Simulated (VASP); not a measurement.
Set up this calculation in VASP 6.6.1, as the native input.

```yaml
Task: single point
Functional: PBEsol
Potentials_or_basis: VASP PAW PBE potentials, release 64 (Ca_sv, Sr_sv)
Cutoff: 520 eV
k_mesh: 4 × 4 × 4
Occupations: methfessel-paxton, width 0.1 eV
Spin: no spin polarisation
Dipole_correction: no
Further_INCAR_settings: ALGO = Normal; EDIFF = 1e-06; NBANDS = 28
```

The structure of SrCa3 lies in POSCAR:

```
SrCa3
1.0
    5.5730406795      0.0000000000      0.0000000000
    0.0000000000      5.5730406795      0.0000000000
    0.0000000000      0.0000000000      5.5730406795
Ca Sr
3 1
Direct
    0.0000000000      0.0000000000      0.0000000000
    0.0000000000      0.5000000000      0.5000000000
    0.5000000000      0.0000000000      0.5000000000
    0.5000000000      0.5000000000      0.0000000000
```

These files were run (other wordings do the same):

INCAR

```
SYSTEM = SrCa3
ALGO = Normal ; EDIFF = 1E-6
ENCUT = 520 ; GGA = PS
ISIF = 2 ; ISMEAR = 1
LASPH = .TRUE. ; LCHARG = .TRUE.
LELF = .TRUE. ; LREAL = .FALSE.
LVHAR = .TRUE. ; LWAVE = .FALSE.
NBANDS = 28 ; NELM = 60
PREC = Accurate ; SIGMA = 0.1
```

KPOINTS

```
k-points
0
G
  4 4 4
  0 0 0
```

Potentials or basis: VASP PAW PBE potentials, release 64 (Ca_sv, Sr_sv).

The run is started by

```bash
$ cat potpaw_PBE.64/Ca_sv/POTCAR potpaw_PBE.64/Sr_sv/POTCAR > POTCAR
$ mpirun -np 1 vasp_std > vasp.out
```

It gave:

```json
{
  "Pressure": "0.0 GPa",
  "Band gap on the k mesh": "zero (bands 20 and 21 overlap by 0.48 eV)"
}
```

Caveat: the PAW data sets were made with another functional, which shifts forces and pressure a little.

It took 93 s on 1 thread of Intel Xeon 8259CL (shared host), peak memory 0.27 GiB.
